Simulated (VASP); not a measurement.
```xyz
3
Lattice="0.0000 2.6201 2.7410 2.6755 0.0000 2.7410 2.6755 2.6201 0.0000" Properties=species:S:1:pos:R:3 pbc="T T T"
Cd     0.0000     0.0000     0.0000
F      1.3378     1.3101     1.3705
F      4.0992     3.9302     4.1116
```

The base run (VASP): PBE GGA, plane waves, VASP's PBE PAW potentials (set 64). Run with 520 eV cut-off, 7×7×7 Γ-centred mesh, Gaussian smearing of 0.050 eV, potentials Cd F.

One setting is varied; ΔE counts from the base run. The base run took about 30 core-seconds. Costs are core time on shared hosts, one run each; read them as rough ratios.

Pressures at a finite cut-off, here 520 eV, hold a Pulay part, which wasn't tested here.

```json
[
 {"setting": "KPOINTS 3×3×3 Monkhorst-Pack mesh", "cost over the base run": "about 1/5", "electronic steps": "14", "ΔE (meV/atom)": "2.7", "pressure (GPa)": "8.73"},
 {"setting": "KPOINTS 5×5×5 Monkhorst-Pack mesh", "cost over the base run": "within a factor of 2", "electronic steps": "14", "ΔE (meV/atom)": "0.0", "pressure (GPa)": "8.69"},
 {"setting": "base run", "cost over the base run": "reference", "electronic steps": "14", "ΔE (meV/atom)": "0.0", "pressure (GPa)": "8.69"},
 {"setting": "KPOINTS 9×9×9 Monkhorst-Pack mesh", "cost over the base run": "about 2 times", "electronic steps": "14", "ΔE (meV/atom)": "0.0", "pressure (GPa)": "8.69"},
 {"setting": "KPOINTS 8×8×8 Monkhorst-Pack mesh", "cost over the base run": "about 5 times", "electronic steps": "14", "ΔE (meV/atom)": "0.0", "pressure (GPa)": "8.69"}
]
```

Left out are runs that failed, have no time on record or changed the cell.

The compound is CdF2 in the fluorite structure. The cell was not relaxed at this level, it is distorted from the ideal structure.
